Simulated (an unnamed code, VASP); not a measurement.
## SnGe in two plane-wave programs

One calculation is typed for both programs; each brings its own data sets. How far apart do they land? The cell is generated by rule, not measured, and may not be a known phase. The cell is taken from a series of runs on this material, whose earlier steps may have relaxed, scaled, displaced or heated it; both programs get it as it stands.

Main program and level: unnamed code; plane waves, with VASP 6.6.1 beside it; LDA.

The structure was built from a prototype and need not be the compound's stable phase.

## 1. Set-up

Symmetry: Pmma, No. 51, orthorhombic system. Conventional cell: a = 4.264 Å, b = 4.284 Å, c = 6.094 Å, α = 90.00°, β = 90.00°, γ = 90.00°. Ge has 2 Ge at 2.51 Å and 2 Sn at 2.62 Å nearest. Nearest to Sn lie 2 Ge at 2.62 Å and 2 Sn at 2.75 Å. Farther neighbours are not listed.

## 2. VASP: relaxation of cell and atoms, LDA

The relaxed volume is the usual yardstick between codes: in a stiff, nearly cubic crystal its relative difference is about their pressure difference at one cell divided by the bulk modulus.

Lines of VASP's logs that name or quote its potential files are left out.

INCAR reads:

```
SYSTEM = SnGe
PREC = Accurate
ENCUT = 500
EDIFF = 1E-07
NELM = 120
ISMEAR = 0
SIGMA = 0.02
LREAL = .FALSE.
ALGO = Normal
GGA = CA
NBANDS = 34
LORBIT = 11
LWAVE = .FALSE.
LCHARG = .FALSE.
ISIF = 3
ISYM = 2
IBRION = 2
NSW = 80
EDIFFG = -0.005
LASPH = .TRUE.
GGA_COMPAT = .FALSE.
NELMIN = 4
KPAR = 2
```

POSCAR reads:

```
SnGe
1.0
    4.2640210000      0.0000000000      0.0000000000
    0.0000000000      4.2838370000      0.0000000000
    0.0000000000      0.0000000000      6.0943520000
Ge Sn
2 2
Direct
    0.0000000000      0.0000000000      0.0160108901
    0.4999998827      0.0000000000      0.2339891099
    0.4999998827      0.5000001167      0.4822847450
    0.0000000000      0.5000001167      0.7677154191
```

KPOINTS reads:

```
Points of the shifted mesh
320
Reciprocal
 0.0625000000  0.0625000000  0.1000000000 1
 0.0625000000  0.0625000000  0.3000000000 1
 0.0625000000  0.0625000000  0.5000000000 1
 0.0625000000  0.0625000000  0.7000000000 1
 0.0625000000  0.0625000000  0.9000000000 1
 0.0625000000  0.1875000000  0.1000000000 1
 0.0625000000  0.1875000000  0.3000000000 1
 0.0625000000  0.1875000000  0.5000000000 1
 0.0625000000  0.1875000000  0.7000000000 1
 0.0625000000  0.1875000000  0.9000000000 1
 0.0625000000  0.3125000000  0.1000000000 1
 0.0625000000  0.3125000000  0.3000000000 1
 0.0625000000  0.3125000000  0.5000000000 1
 0.0625000000  0.3125000000  0.7000000000 1
 0.0625000000  0.3125000000  0.9000000000 1
 0.0625000000  0.4375000000  0.1000000000 1
 0.0625000000  0.4375000000  0.3000000000 1
 0.0625000000  0.4375000000  0.5000000000 1
 0.0625000000  0.4375000000  0.7000000000 1
 0.0625000000  0.4375000000  0.9000000000 1
 0.0625000000  0.5625000000  0.1000000000 1
 0.0625000000  0.5625000000  0.3000000000 1
 0.0625000000  0.5625000000  0.5000000000 1
 0.0625000000  0.5625000000  0.7000000000 1
 0.0625000000  0.5625000000  0.9000000000 1
 0.0625000000  0.6875000000  0.1000000000 1
 0.0625000000  0.6875000000  0.3000000000 1
 0.0625000000  0.6875000000  0.5000000000 1
 0.0625000000  0.6875000000  0.7000000000 1
 0.0625000000  0.6875000000  0.9000000000 1
 0.0625000000  0.8125000000  0.1000000000 1
 0.0625000000  0.8125000000  0.3000000000 1
 0.0625000000  0.8125000000  0.5000000000 1
 0.0625000000  0.8125000000  0.7000000000 1
 0.0625000000  0.8125000000  0.9000000000 1
 0.0625000000  0.9375000000  0.1000000000 1
 0.0625000000  0.9375000000  0.3000000000 1
 0.0625000000  0.9375000000  0.5000000000 1
 0.0625000000  0.9375000000  0.7000000000 1
 0.0625000000  0.9375000000  0.9000000000 1
 0.1875000000  0.0625000000  0.1000000000 1
 0.1875000000  0.0625000000  0.3000000000 1
 0.1875000000  0.0625000000  0.5000000000 1
 0.1875000000  0.0625000000  0.7000000000 1
 0.1875000000  0.0625000000  0.9000000000 1
 0.1875000000  0.1875000000  0.1000000000 1
 0.1875000000  0.1875000000  0.3000000000 1
 0.1875000000  0.1875000000  0.5000000000 1
 0.1875000000  0.1875000000  0.7000000000 1
 0.1875000000  0.1875000000  0.9000000000 1
 0.1875000000  0.3125000000  0.1000000000 1
 0.1875000000  0.3125000000  0.3000000000 1
 0.1875000000  0.3125000000  0.5000000000 1
 0.1875000000  0.3125000000  0.7000000000 1
 0.1875000000  0.3125000000  0.9000000000 1
 0.1875000000  0.4375000000  0.1000000000 1
 0.1875000000  0.4375000000  0.3000000000 1
 0.1875000000  0.4375000000  0.5000000000 1
 0.1875000000  0.4375000000  0.7000000000 1
 0.1875000000  0.4375000000  0.9000000000 1
 0.1875000000  0.5625000000  0.1000000000 1
 0.1875000000  0.5625000000  0.3000000000 1
 0.1875000000  0.5625000000  0.5000000000 1
 0.1875000000  0.5625000000  0.7000000000 1
 0.1875000000  0.5625000000  0.9000000000 1
 0.1875000000  0.6875000000  0.1000000000 1
 0.1875000000  0.6875000000  0.3000000000 1
 0.1875000000  0.6875000000  0.5000000000 1
 0.1875000000  0.6875000000  0.7000000000 1
 0.1875000000  0.6875000000  0.9000000000 1
 0.1875000000  0.8125000000  0.1000000000 1
 0.1875000000  0.8125000000  0.3000000000 1
 0.1875000000  0.8125000000  0.5000000000 1
 0.1875000000  0.8125000000  0.7000000000 1
 0.1875000000  0.8125000000  0.9000000000 1
 0.1875000000  0.9375000000  0.1000000000 1
 0.1875000000  0.9375000000  0.3000000000 1
 0.1875000000  0.9375000000  0.5000000000 1
 0.1875000000  0.9375000000  0.7000000000 1
 0.1875000000  0.9375000000  0.9000000000 1
 0.3125000000  0.0625000000  0.1000000000 1
 0.3125000000  0.0625000000  0.3000000000 1
 0.3125000000  0.0625000000  0.5000000000 1
 0.3125000000  0.0625000000  0.7000000000 1
 0.3125000000  0.0625000000  0.9000000000 1
 0.3125000000  0.1875000000  0.1000000000 1
 0.3125000000  0.1875000000  0.3000000000 1
 0.3125000000  0.1875000000  0.5000000000 1
 0.3125000000  0.1875000000  0.7000000000 1
 0.3125000000  0.1875000000  0.9000000000 1
 0.3125000000  0.3125000000  0.1000000000 1
 0.3125000000  0.3125000000  0.3000000000 1
 0.3125000000  0.3125000000  0.5000000000 1
 0.3125000000  0.3125000000  0.7000000000 1
 0.3125000000  0.3125000000  0.9000000000 1
 0.3125000000  0.4375000000  0.1000000000 1
 0.3125000000  0.4375000000  0.3000000000 1
 0.3125000000  0.4375000000  0.5000000000 1
 0.3125000000  0.4375000000  0.7000000000 1
 0.3125000000  0.4375000000  0.9000000000 1
 0.3125000000  0.5625000000  0.1000000000 1
 0.3125000000  0.5625000000  0.3000000000 1
 0.3125000000  0.5625000000  0.5000000000 1
 0.3125000000  0.5625000000  0.7000000000 1
 0.3125000000  0.5625000000  0.9000000000 1
 0.3125000000  0.6875000000  0.1000000000 1
 0.3125000000  0.6875000000  0.3000000000 1
 0.3125000000  0.6875000000  0.5000000000 1
 0.3125000000  0.6875000000  0.7000000000 1
 0.3125000000  0.6875000000  0.9000000000 1
 0.3125000000  0.8125000000  0.1000000000 1
 0.3125000000  0.8125000000  0.3000000000 1
 0.3125000000  0.8125000000  0.5000000000 1
 0.3125000000  0.8125000000  0.7000000000 1
 0.3125000000  0.8125000000  0.9000000000 1
 0.3125000000  0.9375000000  0.1000000000 1
 0.3125000000  0.9375000000  0.3000000000 1
 0.3125000000  0.9375000000  0.5000000000 1
 0.3125000000  0.9375000000  0.7000000000 1
 0.3125000000  0.9375000000  0.9000000000 1
 0.4375000000  0.0625000000  0.1000000000 1
 0.4375000000  0.0625000000  0.3000000000 1
 0.4375000000  0.0625000000  0.5000000000 1
 0.4375000000  0.0625000000  0.7000000000 1
 0.4375000000  0.0625000000  0.9000000000 1
 0.4375000000  0.1875000000  0.1000000000 1
 0.4375000000  0.1875000000  0.3000000000 1
 0.4375000000  0.1875000000  0.5000000000 1
 0.4375000000  0.1875000000  0.7000000000 1
 0.4375000000  0.1875000000  0.9000000000 1
 0.4375000000  0.3125000000  0.1000000000 1
 0.4375000000  0.3125000000  0.3000000000 1
 0.4375000000  0.3125000000  0.5000000000 1
 0.4375000000  0.3125000000  0.7000000000 1
 0.4375000000  0.3125000000  0.9000000000 1
 0.4375000000  0.4375000000  0.1000000000 1
 0.4375000000  0.4375000000  0.3000000000 1
 0.4375000000  0.4375000000  0.5000000000 1
 0.4375000000  0.4375000000  0.7000000000 1
 0.4375000000  0.4375000000  0.9000000000 1
 0.4375000000  0.5625000000  0.1000000000 1
 0.4375000000  0.5625000000  0.3000000000 1
 0.4375000000  0.5625000000  0.5000000000 1
 0.4375000000  0.5625000000  0.7000000000 1
 0.4375000000  0.5625000000  0.9000000000 1
 0.4375000000  0.6875000000  0.1000000000 1
 0.4375000000  0.6875000000  0.3000000000 1
 0.4375000000  0.6875000000  0.5000000000 1
 0.4375000000  0.6875000000  0.7000000000 1
 0.4375000000  0.6875000000  0.9000000000 1
 0.4375000000  0.8125000000  0.1000000000 1
 0.4375000000  0.8125000000  0.3000000000 1
 0.4375000000  0.8125000000  0.5000000000 1
 0.4375000000  0.8125000000  0.7000000000 1
 0.4375000000  0.8125000000  0.9000000000 1
 0.4375000000  0.9375000000  0.1000000000 1
 0.4375000000  0.9375000000  0.3000000000 1
 0.4375000000  0.9375000000  0.5000000000 1
 0.4375000000  0.9375000000  0.7000000000 1
 0.4375000000  0.9375000000  0.9000000000 1
 0.5625000000  0.0625000000  0.1000000000 1
 0.5625000000  0.0625000000  0.3000000000 1
 0.5625000000  0.0625000000  0.5000000000 1
 0.5625000000  0.0625000000  0.7000000000 1
 0.5625000000  0.0625000000  0.9000000000 1
 0.5625000000  0.1875000000  0.1000000000 1
 0.5625000000  0.1875000000  0.3000000000 1
 0.5625000000  0.1875000000  0.5000000000 1
 0.5625000000  0.1875000000  0.7000000000 1
 0.5625000000  0.1875000000  0.9000000000 1
 0.5625000000  0.3125000000  0.1000000000 1
 0.5625000000  0.3125000000  0.3000000000 1
 0.5625000000  0.3125000000  0.5000000000 1
 0.5625000000  0.3125000000  0.7000000000 1
 0.5625000000  0.3125000000  0.9000000000 1
 0.5625000000  0.4375000000  0.1000000000 1
 0.5625000000  0.4375000000  0.3000000000 1
 0.5625000000  0.4375000000  0.5000000000 1
 0.5625000000  0.4375000000  0.7000000000 1
 0.5625000000  0.4375000000  0.9000000000 1
 0.5625000000  0.5625000000  0.1000000000 1
 0.5625000000  0.5625000000  0.3000000000 1
 0.5625000000  0.5625000000  0.5000000000 1
 0.5625000000  0.5625000000  0.7000000000 1
 0.5625000000  0.5625000000  0.9000000000 1
 0.5625000000  0.6875000000  0.1000000000 1
 0.5625000000  0.6875000000  0.3000000000 1
 0.5625000000  0.6875000000  0.5000000000 1
 0.5625000000  0.6875000000  0.7000000000 1
 0.5625000000  0.6875000000  0.9000000000 1
 0.5625000000  0.8125000000  0.1000000000 1
 0.5625000000  0.8125000000  0.3000000000 1
 0.5625000000  0.8125000000  0.5000000000 1
 0.5625000000  0.8125000000  0.7000000000 1
 0.5625000000  0.8125000000  0.9000000000 1
 0.5625000000  0.9375000000  0.1000000000 1
 0.5625000000  0.9375000000  0.3000000000 1
 0.5625000000  0.9375000000  0.5000000000 1
 0.5625000000  0.9375000000  0.7000000000 1
 0.5625000000  0.9375000000  0.9000000000 1
 0.6875000000  0.0625000000  0.1000000000 1
 0.6875000000  0.0625000000  0.3000000000 1
 0.6875000000  0.0625000000  0.5000000000 1
 0.6875000000  0.0625000000  0.7000000000 1
 0.6875000000  0.0625000000  0.9000000000 1
 0.6875000000  0.1875000000  0.1000000000 1
 0.6875000000  0.1875000000  0.3000000000 1
 0.6875000000  0.1875000000  0.5000000000 1
 0.6875000000  0.1875000000  0.7000000000 1
 0.6875000000  0.1875000000  0.9000000000 1
 0.6875000000  0.3125000000  0.1000000000 1
 0.6875000000  0.3125000000  0.3000000000 1
 0.6875000000  0.3125000000  0.5000000000 1
 0.6875000000  0.3125000000  0.7000000000 1
 0.6875000000  0.3125000000  0.9000000000 1
 0.6875000000  0.4375000000  0.1000000000 1
 0.6875000000  0.4375000000  0.3000000000 1
 0.6875000000  0.4375000000  0.5000000000 1
 0.6875000000  0.4375000000  0.7000000000 1
 0.6875000000  0.4375000000  0.9000000000 1
 0.6875000000  0.5625000000  0.1000000000 1
 0.6875000000  0.5625000000  0.3000000000 1
 0.6875000000  0.5625000000  0.5000000000 1
 0.6875000000  0.5625000000  0.7000000000 1
 0.6875000000  0.5625000000  0.9000000000 1
 0.6875000000  0.6875000000  0.1000000000 1
 0.6875000000  0.6875000000  0.3000000000 1
 0.6875000000  0.6875000000  0.5000000000 1
 0.6875000000  0.6875000000  0.7000000000 1
 0.6875000000  0.6875000000  0.9000000000 1
 0.6875000000  0.8125000000  0.1000000000 1
 0.6875000000  0.8125000000  0.3000000000 1
 0.6875000000  0.8125000000  0.5000000000 1
 0.6875000000  0.8125000000  0.7000000000 1
 0.6875000000  0.8125000000  0.9000000000 1
 0.6875000000  0.9375000000  0.1000000000 1
 0.6875000000  0.9375000000  0.3000000000 1
 0.6875000000  0.9375000000  0.5000000000 1
 0.6875000000  0.9375000000  0.7000000000 1
 0.6875000000  0.9375000000  0.9000000000 1
 0.8125000000  0.0625000000  0.1000000000 1
 0.8125000000  0.0625000000  0.3000000000 1
 0.8125000000  0.0625000000  0.5000000000 1
 0.8125000000  0.0625000000  0.7000000000 1
 0.8125000000  0.0625000000  0.9000000000 1
 0.8125000000  0.1875000000  0.1000000000 1
 0.8125000000  0.1875000000  0.3000000000 1
 0.8125000000  0.1875000000  0.5000000000 1
 0.8125000000  0.1875000000  0.7000000000 1
 0.8125000000  0.1875000000  0.9000000000 1
 0.8125000000  0.3125000000  0.1000000000 1
 0.8125000000  0.3125000000  0.3000000000 1
 0.8125000000  0.3125000000  0.5000000000 1
 0.8125000000  0.3125000000  0.7000000000 1
 0.8125000000  0.3125000000  0.9000000000 1
 0.8125000000  0.4375000000  0.1000000000 1
 0.8125000000  0.4375000000  0.3000000000 1
 0.8125000000  0.4375000000  0.5000000000 1
 0.8125000000  0.4375000000  0.7000000000 1
 0.8125000000  0.4375000000  0.9000000000 1
 0.8125000000  0.5625000000  0.1000000000 1
 0.8125000000  0.5625000000  0.3000000000 1
 0.8125000000  0.5625000000  0.5000000000 1
 0.8125000000  0.5625000000  0.7000000000 1
 0.8125000000  0.5625000000  0.9000000000 1
 0.8125000000  0.6875000000  0.1000000000 1
 0.8125000000  0.6875000000  0.3000000000 1
 0.8125000000  0.6875000000  0.5000000000 1
 0.8125000000  0.6875000000  0.7000000000 1
 0.8125000000  0.6875000000  0.9000000000 1
 0.8125000000  0.8125000000  0.1000000000 1
 0.8125000000  0.8125000000  0.3000000000 1
 0.8125000000  0.8125000000  0.5000000000 1
 0.8125000000  0.8125000000  0.7000000000 1
 0.8125000000  0.8125000000  0.9000000000 1
 0.8125000000  0.9375000000  0.1000000000 1
 0.8125000000  0.9375000000  0.3000000000 1
 0.8125000000  0.9375000000  0.5000000000 1
 0.8125000000  0.9375000000  0.7000000000 1
 0.8125000000  0.9375000000  0.9000000000 1
 0.9375000000  0.0625000000  0.1000000000 1
 0.9375000000  0.0625000000  0.3000000000 1
 0.9375000000  0.0625000000  0.5000000000 1
 0.9375000000  0.0625000000  0.7000000000 1
 0.9375000000  0.0625000000  0.9000000000 1
 0.9375000000  0.1875000000  0.1000000000 1
 0.9375000000  0.1875000000  0.3000000000 1
 0.9375000000  0.1875000000  0.5000000000 1
 0.9375000000  0.1875000000  0.7000000000 1
 0.9375000000  0.1875000000  0.9000000000 1
 0.9375000000  0.3125000000  0.1000000000 1
 0.9375000000  0.3125000000  0.3000000000 1
 0.9375000000  0.3125000000  0.5000000000 1
 0.9375000000  0.3125000000  0.7000000000 1
 0.9375000000  0.3125000000  0.9000000000 1
 0.9375000000  0.4375000000  0.1000000000 1
 0.9375000000  0.4375000000  0.3000000000 1
 0.9375000000  0.4375000000  0.5000000000 1
 0.9375000000  0.4375000000  0.7000000000 1
 0.9375000000  0.4375000000  0.9000000000 1
 0.9375000000  0.5625000000  0.1000000000 1
 0.9375000000  0.5625000000  0.3000000000 1
 0.9375000000  0.5625000000  0.5000000000 1
 0.9375000000  0.5625000000  0.7000000000 1
 0.9375000000  0.5625000000  0.9000000000 1
 0.9375000000  0.6875000000  0.1000000000 1
 0.9375000000  0.6875000000  0.3000000000 1
 0.9375000000  0.6875000000  0.5000000000 1
 0.9375000000  0.6875000000  0.7000000000 1
 0.9375000000  0.6875000000  0.9000000000 1
 0.9375000000  0.8125000000  0.1000000000 1
 0.9375000000  0.8125000000  0.3000000000 1
 0.9375000000  0.8125000000  0.5000000000 1
 0.9375000000  0.8125000000  0.7000000000 1
 0.9375000000  0.8125000000  0.9000000000 1
 0.9375000000  0.9375000000  0.1000000000 1
 0.9375000000  0.9375000000  0.3000000000 1
 0.9375000000  0.9375000000  0.5000000000 1
 0.9375000000  0.9375000000  0.7000000000 1
 0.9375000000  0.9375000000  0.9000000000 1
```

PAW data sets: Ge_d and Sn_d (LDA family, release 64).

Command:

```
mpirun -np 2 vasp_std
```

Numbers of over 12 decimals in the logs are rounded to 6 here.

The log of the run:

```text
[banner, memory and clock lines left out]
running    2 mpi-ranks, on    1 nodes
 distrk:  each k-point on    1 cores,    2 groups
 distr:  one band on    1 cores,    1 groups

 POSCAR found type information on POSCAR GeSn
 POSCAR found :  2 types and       4 ions
 LDA part: xc-table for (Slater(with rela. corr.)+CA(PZ))
 , standard interpolation
 POSCAR, INCAR and KPOINTS ok, starting setup
 FFT: planning ... GRIDC
 FFT: planning ... GRID_SOFT
 FFT: planning ... GRID
 WAVECAR not read
 entering main loop
       N       E                     dE             d eps       ncg     rms          rms(c)
DAV:   1     0.512563502313E+03    0.51256E+03   -0.28527E+04 23780   0.347E+03
DAV:   2     0.759652836768E+02   -0.43660E+03   -0.42975E+03 21792   0.748E+02
DAV:   3    -0.140025136475E+02   -0.89968E+02   -0.89071E+02 24206   0.233E+02
DAV:   4    -0.192777404120E+02   -0.52752E+01   -0.52639E+01 25134   0.654E+01
DAV:   5    -0.194010897451E+02   -0.12335E+00   -0.12329E+00 27418   0.105E+01    0.470E+00
DAV:   6    -0.191842136575E+02    0.21688E+00   -0.16518E-01 27844   0.310E+00    0.271E+00
DAV:   7    -0.190865859203E+02    0.97628E-01   -0.20449E-01 23352   0.289E+00    0.244E-01
DAV:   8    -0.190871064712E+02   -0.52055E-03   -0.18754E-02 25074   0.124E+00    0.125E-01
DAV:   9    -0.190873515170E+02   -0.24505E-03   -0.17442E-03 25964   0.267E-01    0.488E-02
DAV:  10    -0.190873688145E+02   -0.17298E-04   -0.16251E-04 29630   0.122E-01    0.188E-02
DAV:  11    -0.190873750550E+02   -0.62405E-05   -0.30094E-05 24998   0.506E-02    0.482E-03
DAV:  12    -0.190873744591E+02    0.59596E-06   -0.31411E-06 28784   0.155E-02    0.189E-03
DAV:  13    -0.190873745651E+02   -0.10604E-06   -0.43476E-07 18310   0.401E-03    0.681E-04
DAV:  14    -0.190873745563E+02    0.87930E-08   -0.46574E-08 12342   0.171E-03
   1 F= -.19087375E+02 E0= -.19087234E+02  d E =-.190874E+02
 curvature:   0.00 expect dE= 0.000E+00 dE for cont linesearch  0.000E+00
 trial: gam= 0.00000 g(F)=  0.576E-07 g(S)=  0.142E-04 ort = 0.000E+00 (trialstep = 0.100E+01)
 search vector abs. value=  0.143E-04
 bond charge predicted
       N       E                     dE             d eps       ncg     rms          rms(c)
DAV:   1    -0.190876991009E+02   -0.32454E-03   -0.57940E-03 27880   0.108E+00    0.996E-02
DAV:   2    -0.190874538909E+02    0.24521E-03   -0.42185E-04 27140   0.290E-01    0.478E-02
DAV:   3    -0.190873864617E+02    0.67429E-04   -0.16861E-04 28396   0.166E-01    0.109E-02
DAV:   4    -0.190873823038E+02    0.41579E-05   -0.12816E-05 25572   0.461E-02    0.435E-03
DAV:   5    -0.190873819292E+02    0.37462E-06   -0.85722E-07 27134   0.943E-03    0.195E-03
DAV:   6    -0.190873819238E+02    0.54170E-08   -0.59651E-08 11968   0.282E-03
   2 F= -.19087382E+02 E0= -.19087241E+02  d E =-.736747E-05
 trial-energy change:   -0.000007  1 .order    0.000001   -0.000014    0.000015
 step:   0.7670(harm=  0.4806)  dis= 0.00002  next Energy=   -19.087384 (dE=-0.907E-05)
 bond charge predicted
       N       E                     dE             d eps       ncg     rms          rms(c)
DAV:   1    -0.190873992465E+02   -0.17317E-04   -0.31055E-04 27888   0.249E-01    0.233E-02
DAV:   2    -0.190873859107E+02    0.13336E-04   -0.22941E-05 26966   0.677E-02    0.112E-02
DAV:   3    -0.190873822506E+02    0.36601E-05   -0.91257E-06 28382   0.387E-02    0.254E-03
DAV:   4    -0.190873820230E+02    0.22759E-06   -0.68422E-07 24480   0.107E-02    0.999E-04
DAV:   5    -0.190873820014E+02    0.21577E-07   -0.30960E-08 11584   0.219E-03
   3 F= -.19087382E+02 E0= -.19087241E+02  d E =-.744509E-05
 curvature:  -0.17 expect dE=-0.140E-06 dE for cont linesearch -0.128E-06
 trial: gam=-0.17327 g(F)=  0.566E-07 g(S)=  0.779E-06 ort = 0.331E-05 (trialstep = 0.953E+00)
 search vector abs. value=  0.117E-06
 reached required accuracy - stopping structural energy minimisation
```

[end of part 1 of 2]

[Lines on the potential files, build, host, timing and source positions are cut from VASP's logs without a mark.]

[Logs are printed without paths, hosts, clocks, repeated set-up lines and the standing remarks that a program may print on its own settings, such as how far it seeks lower states.]

[Hosts, paths, dates, database ids (printed as entryN), source tags and the programs' standing remarks are cut or masked in the printed files.]

[VASP runs that did not converge can be left out without a line of their own.]
